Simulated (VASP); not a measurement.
# YC2 (P6_3/mmc) in VASP: relaxation of cell and atoms with r2SCAN

Aim: the relaxation of cell and atoms of YC2 with r2SCAN.

All numbers are computed with VASP 6.6.1; they aren't measurements. Logs are shortened: lines on timing, memory, paths and dates and some standing lists are left out, and cuts for length are marked.

### 1 The cell of the first run

The structure is hexagonal, space group P6_3/mmc (No. 194). Conventional cell: a = 3.623 Å, b = 3.623 Å, c = 4.492 Å, α = 90.00°, β = 90.00°, γ = 120.00°. Within 2.8 Å of Y (site symmetry -6m2) lie 11 C at 2.09 to 2.37 Å. Within 3.0 Å of C (site symmetry -3m) lie 8 C at 2.25 to 2.37 Å and 6 Y at 2.37 Å. C (site symmetry -6m2) has 5 Y at 2.09 to 2.25 Å and 6 C at 2.37 Å within 2.8 Å.

### 2 Relaxation of cell and atoms, r2SCAN, target pressure 120 GPa, at which the enthalpy is minimised

File POSCAR:

```
YC2
1.0
    3.6227645706      0.0000000000      0.0000000000
   -1.8113822853      3.1374061500      0.0000000000
    0.0000000000      0.0000000000      4.4921087669
Y C
2 4
Direct
    0.3333333333      0.6666666667      0.7500000000
    0.6666666667      0.3333333333      0.2500000000
    0.0000000000      0.0000000000      0.0000000000
    0.0000000000      0.0000000000      0.5000000000
    0.3333333333      0.6666666667      0.2500000000
    0.6666666667      0.3333333333      0.7500000000
```

File INCAR.step1:

```
PREC = Accurate
ENCUT = 600
ISMEAR = -1
SIGMA = 0.1
LREAL = F
LASPH = T
NELM = 100
GGA = PE
ALGO = Normal
EDIFF = 1E-4
LWAVE = T
LCHARG = F
```

File INCAR.step2:

```
PREC = Accurate
ENCUT = 600
EDIFF = 1E-6
ISMEAR = -1
SIGMA = 0.1
LREAL = F
LASPH = T
NELM = 100
ALGO = Normal
ISIF = 3
LWAVE = F
LCHARG = F
METAGGA = R2SCAN
LMIXTAU = T
IBRION = 2
NSW = 80
EDIFFG = -0.002
PSTRESS = 1200.0
ISTART = 1
```

File KPOINTS:

```
regular mesh
0
Gamma
  12 12 8
```

Potentials or basis: VASP PAW PBE potentials, release 64 (Y_sv, C).

The run is started by

```
$ cat potpaw_PBE.64/Y_sv/POTCAR potpaw_PBE.64/C/POTCAR > POTCAR
$ cp INCAR.step1 INCAR
$ mpirun -np 1 vasp_std > vasp.out
$ cp INCAR.step2 INCAR
$ mpirun -np 1 vasp_std > vasp.out
```

OUTCAR:

```text
PREC = Accurate
   ENCUT = 600
   EDIFF = 1E-6
   ISMEAR = -1
   LREAL = F
   LASPH = T
   NELM = 100
   ISIF = 3
   METAGGA = R2SCAN
   IBRION = 2
   NSW = 80
   EDIFFG = -0.002
   PSTRESS = 1200.0
   ISTART = 1

 ion  position               nearest neighbor table
   1  0.333  0.667  0.750-   6 2.09   6 2.09   6 2.09   5 2.25   5 2.25   3 2.37   4 2.37   4 2.37
                             3 2.37   4 2.37   3 2.37   2 3.07   2 3.07   2 3.07   2 3.07   2 3.07
   2  0.667  0.333  0.250-   5 2.09   5 2.09   5 2.09   6 2.25   6 2.25   3 2.37   4 2.37   3 2.37
                             4 2.37   3 2.37   4 2.37   1 3.07   1 3.07   1 3.07   1 3.07   1 3.07
   3  0.000  0.000  0.000-   1 2.37   2 2.37   1 2.37   2 2.37   2 2.37   1 2.37
   4  0.000  0.000  0.500-   1 2.37   2 2.37   1 2.37   2 2.37   2 2.37   1 2.37
   5  0.333  0.667  0.250-   2 2.09   2 2.09   2 2.09   1 2.25   1 2.25
   6  0.667  0.333  0.750-   1 2.09   1 2.09   1 2.09   2 2.25   2 2.25

  LATTYP: Found a hexagonal cell.
 ALAT       =     3.6227645706
 C/A-ratio  =     1.2399670692

  Lattice vectors:

 A1 = (   3.6227645706,   0.0000000000,   0.0000000000)
 A2 = (  -1.8113822853,   3.1374061500,   0.0000000000)
 A3 = (   0.0000000000,   0.0000000000,   4.4921087669)

Analysis of symmetry for initial positions (statically):
=====================================================================
 Subroutine PRICEL returns:
 Original cell was already a primitive cell.

 Routine SETGRP: Setting up the symmetry group for a
 hexagonal supercell.

 Subroutine GETGRP returns: Found 24 space group operations
 (whereof 12 operations were pure point group operations)
 out of a pool of 24 trial point group operations.

The static configuration has the point symmetry D_3d.
 The point group associated with its full space group is D_6h.

Analysis of symmetry for dynamics (positions and initial velocities):
=====================================================================
 Subroutine PRICEL returns:
 Original cell was already a primitive cell.

 Routine SETGRP: Setting up the symmetry group for a
 hexagonal supercell.

 Subroutine GETGRP returns: Found 24 space group operations
 (whereof 12 operations were pure point group operations)
 out of a pool of 24 trial point group operations.

The dynamic configuration has the point symmetry D_3d.
 The point group associated with its full space group is D_6h.

 Subroutine INISYM returns: Found 24 space group operations
 (whereof 12 operations are pure point group operations),
 and found     1 'primitive' translations

----------------------------------------------------------------------------------------

                                     Primitive cell

  volume of cell :      51.0577

  direct lattice vectors                    reciprocal lattice vectors
     3.622764571  0.000000000  0.000000000     0.276032290  0.159367317  0.000000000
    -1.811382285  3.137406150  0.000000000     0.000000000  0.318734634  0.000000000
     0.000000000  0.000000000  4.492108767     0.000000000  0.000000000  0.222612597

  length of vectors
     3.622764571  3.622764571  4.492108767     0.318734634  0.318734634  0.222612597

  position of ions in fractional coordinates (direct lattice)
     0.333333333  0.666666667  0.750000000
     0.666666667  0.333333333  0.250000000
     0.000000000  0.000000000  0.000000000
     0.000000000  0.000000000  0.500000000
     0.333333333  0.666666667  0.250000000
     0.666666667  0.333333333  0.750000000

  ion indices of the primitive-cell ions
   primitive index   ion index
                 1           1
                 2           2
                 3           3
                 4           4
                 5           5
                 6           6

----------------------------------------------------------------------------------------

 KPOINTS: regular mesh

Automatic generation of k-mesh.
 Grid dimensions read from file:
 generate k-points for:   12   12    8

 Generating k-lattice:

  Cartesian coordinates                     Fractional coordinates (reciprocal lattice)
     0.023002691  0.013280610  0.000000000     0.083333333  0.000000000  0.000000000
     0.000000000  0.026561219  0.000000000     0.000000000  0.083333333  0.000000000
     0.000000000  0.000000000  0.027826575     0.000000000  0.000000000  0.125000000

  Length of vectors
     0.026561219  0.026561219  0.027826575

  Shift w.r.t. Gamma in fractional coordinates (k-lattice)
     0.000000000  0.000000000  0.000000000

 Subroutine IBZKPT returns following result:
 ===========================================

 Found     95 irreducible k-points:

 Following reciprocal coordinates:
            Coordinates               Weight
  0.000000  0.000000  0.000000      1.000000
  0.083333  0.000000  0.000000      6.000000
  0.166667  0.000000  0.000000      6.000000
  0.250000  0.000000  0.000000      6.000000
  0.333333  0.000000  0.000000      6.000000
  0.416667 -0.000000  0.000000      6.000000
[... 16 lines left out ...]
  0.250000  0.000000  0.125000     12.000000
  0.333333  0.000000  0.125000     12.000000
 [... further k-points ...]
   k-points           NKPTS =     95   k-points in BZ     NKDIM =     95   number of bands    NBANDS=     23
   number of dos      NEDOS =    301   number of ions     NIONS =      6
   total plane-waves  NPLWV =  32400
   dimension x,y,z NGX =    30 NGY =   30 NGZ =   36
   dimension x,y,z NGXF=    60 NGYF=   60 NGZF=   72
   ions per type =               2   4
   NGX,Y,Z   is equivalent  to a cutoff of  13.77, 13.77, 13.32 a.u.
   NGXF,Y,Z  is equivalent  to a cutoff of  27.53, 27.53, 26.65 a.u.
 SYSTEM =  unknown system
   PREC   = accura    normal or accurate (medium, high low for compatibility)
   ISTART =      1    job   : 0-new  1-cont  2-samecut
   ICHARG =      0    charge: 1-file 2-atom 10-const
   ISPIN  =      1    spin polarized calculation?
   LNONCOLLINEAR =      F non collinear calculations
   LSORBIT =      F    spin-orbit coupling
   LASPH  =      T    aspherical Exc in radial PAW
   ENCUT  =  600.0 eV  44.10 Ry    6.64 a.u.   7.24  7.24  8.97*2*pi/ulx,y,z
   NELM   =    100;   NELMIN=  2; NELMDL=  0     # of ELM steps
   EDIFF  = 0.1E-05   stopping-criterion for ELM
   LREAL  =      F    real-space projection
   EDIFFG = -.2E-02   stopping-criterion for IOM
   NSW    =     80    number of steps for IOM
   IBRION =      2    ionic relax: 0-MD 1-quasi-New 2-CG
   NFREE  =      1    steps in history (QN), initial steepest desc. (CG)
   ISIF   =      3    stress and relaxation
   ISYM   =      2    0-nonsym 1-usesym 2-fastsym
   POTIM  = 0.5000    time-step for ionic-motion
   TEBEG  =    0.0;   TEEND  =   0.0 temperature during run
   PSTRESS= 1200.0 pullay stress
   NELECT =      38.0000    total number of electrons
   NUPDOWN=      -1.0000    fix difference up-down
   EMIN   =  10.00;   EMAX   =-10.00  energy-range for DOS
   EFERMI =   0.00;   METHOD = LEGACY
   ISMEAR =    -1;   SIGMA  =   0.10  broadening in eV -4-tet -1-fermi 0-gaus
   EFERMI_NEDOS =   21; number of points for ismear=-14 and -15
   IALGO  =     38    algorithm
   IMIX   =      4    mixing-type and parameters
     AMIX     =   0.40;   BMIX     =  1.00
     AMIX_MAG =   1.60;   BMIX_MAG =  1.00
  volume/ion in A,a.u.               =       8.51        57.43
  Fermi-wavevector in a.u.,A,eV,Ry     =   1.483596  2.803590 29.947200  2.201057
  Thomas-Fermi vector in A             =   2.597238
   LORBIT       =      0    0 simple, 1 ext, 2 COOP (PROOUT), +10 PAW based schemes
   METAGGA = R2SCAN    functional components
   LHFCALC =     F    Hartree Fock is set to
   AEXX    =    0.0000 exact exchange contribution
   IVDW    =     0    specifies the selected vdW correction
   LEPSILON=     F    determine dielectric tensor
   LRPA    =     F    only Hartree local field effects (RPA)
 conjugate gradient relaxation of ions
 non-spin polarized calculation
  energy-cutoff  :      600.00
  volume of cell :       51.06
 maximum number of plane-waves:      1727
 NGX is ok and might be reduce to    30
   NGX = 15   NGY = 15   NGZ = 17

--------------------------------------- Ionic step        1  -------------------------------------------

 number of electron      38.0000002 magnetization

 Free energy of the ion-electron system (eV)
  ---------------------------------------------------
  ext. energy  EPLUGINS =         0.00000000
  ---------------------------------------------------
  free energy    TOTEN  =       -64.25160283 eV

  energy without entropy =      -64.13573689  energy(sigma->0) =      -64.19366986

------------------------ aborting loop because EDIFF is reached ----------------------------------------

  FORCE on cell =-STRESS in cart. coord.  units (eV):
  Direction    XX          YY          ZZ          XY          YZ          ZX
  --------------------------------------------------------------------------------------
  -------------------------------------------------------------------------------------
  Total       38.5104119     38.5104119     37.5352329      0.0000000     -0.0000000      0.0000000
  in kB     1208.4470545   1208.4470544   1177.8461841      0.0000000     -0.0000000      0.0000000
  external PRESSURE =      -1.7532357 kB  Pullay stress =    1200.0000000 kB
[... 109 lines left out ...]
  energy  without entropy=      -64.1027624883  energy(sigma->0) =      -64.16150320

  enthalpy is  TOTEN    =       -26.0120155308 eV   P V=       38.2082283722

[... ionic steps 4 to 8 ...]

--------------------------------------- Ionic step        9  -------------------------------------------

 number of electron      38.0000002 magnetization

------------------------ aborting loop because EDIFF is reached ----------------------------------------
[... 79 lines left out ...]
--------------------------------------- Ionic step       11  -------------------------------------------

 number of electron      38.0000002 magnetization

 Free energy of the ion-electron system (eV)
  ---------------------------------------------------
  ext. energy  EPLUGINS =         0.00000000
  ---------------------------------------------------
  free energy    TOTEN  =       -64.24388205 eV

  energy without entropy =      -64.12631444  energy(sigma->0) =      -64.18509824

 E-fermi :   8.4469     XC(G=0): -14.5396

 val. band max:        8.4396743634   @ k =   0.2500   0.0833   0.1250
 cond. band min:       8.4473788524   @ k =   0.4167   0.0833   0.2500
 fundamental gap:      0.0077044890
 Fermi energy:         8.4469096210

 k-point     1 :       0.0000    0.0000    0.0000
  band No.  band energies     occupation
      1     -33.5278      2.00000
      2     -32.9156      2.00000
      3     -14.5703      2.00000
      4     -13.3277      2.00000
      5     -13.3277      2.00000
      6     -12.6890      2.00000
[... 613 lines left out ...]
     22      10.1988      0.00000
     23      10.8384      0.00000

 [... further k-points ...]
[... 5 lines left out ...]
  --------------------------------------------------------------------------------------
  -------------------------------------------------------------------------------------
  Total       38.2351886     38.2351886     38.2320943      0.0000000     -0.0000000      0.0000000
  in kB     1200.1053398   1200.1053397   1200.0082160      0.0000000     -0.0000000      0.0000000
  external PRESSURE =       0.0729652 kB  Pullay stress =    1200.0000000 kB
[... 25 lines left out ...]
  energy  without entropy=      -64.1263144385  energy(sigma->0) =      -64.18509824

  enthalpy is  TOTEN    =       -26.0120495097 eV   P V=       38.2318325367

 reached required accuracy - stopping structural energy minimisation
```

Run time: 46 min. Hardware: 1 thread of Intel Xeon Platinum 8259CL at 2.50GHz (Skylake/Cascade Lake), shared host; peak memory 0.3 GiB.

Results:

| Property | Result |
| --- | --- |
| Free energy | -64.2439 eV |
| Relaxed volume | 8.51 Å³/atom |
| Relaxed cell | a = 3.629 Å, b = 3.629 Å, c = 4.476 Å, α = 90.00°, β = 90.00°, γ = 120.00° |
| Space group after relaxing (to 0.05 Å) | P6_3/mmc (No. 194) |
| Energy change on relaxing (the enthalpy is what falls) | +1.3 meV/atom |
| Ionic steps | 11 |
| Pressure after relaxing | 120.0 GPa |
| Band gap on the k mesh | zero (band 19 reaches 10.46 eV, above the bottom of band 20 at 7.42 eV) |

Step by step:
| step | energy change (eV) | largest force (eV/Å) | pressure (GPa) | volume (Å³) |
| --- | --- | --- | --- | --- |
| 1 | 0.0000 | 0.0000 | 119.82 | 51.06 |
| 2 | 0.0512 | 0.0000 | 120.62 | 50.99 |
| 3 | 0.0314 | 0.0000 | 120.32 | 51.01 |
| 4 | -0.0539 | 0.0000 | 119.19 | 51.13 |
| 5 | 0.0068 | 0.0000 | 120.11 | 51.05 |
| 6 | -0.0004 | 0.0000 | 119.90 | 51.06 |
| 7 | 0.0029 | 0.0000 | 119.90 | 51.05 |
| 8 | 0.0049 | 0.0000 | 119.95 | 51.05 |
| 9 | 0.0058 | 0.0000 | 119.97 | 51.05 |
| 10 | 0.0123 | 0.0000 | 120.07 | 51.04 |
| 11 | 0.0077 | 0.0000 | 120.01 | 51.05 |

Final structure:
```
CELL_PARAMETERS angstrom
3.62870 0.00000 0.00000
-1.81435 3.14255 0.00000
0.00000 0.00000 4.47632
ATOMIC_POSITIONS crystal
Y 0.33333 0.66667 0.75000
Y 0.66667 0.33333 0.25000
C 0.00000 0.00000 0.00000
C 0.00000 0.00000 0.50000
C 0.33333 0.66667 0.25000
C 0.66667 0.33333 0.75000
```

Caveat: the cell is relaxed towards a set pressure, so the enthalpy falls and the energy may rise; the PAW data sets were made with another functional, which shifts forces and pressure a little.
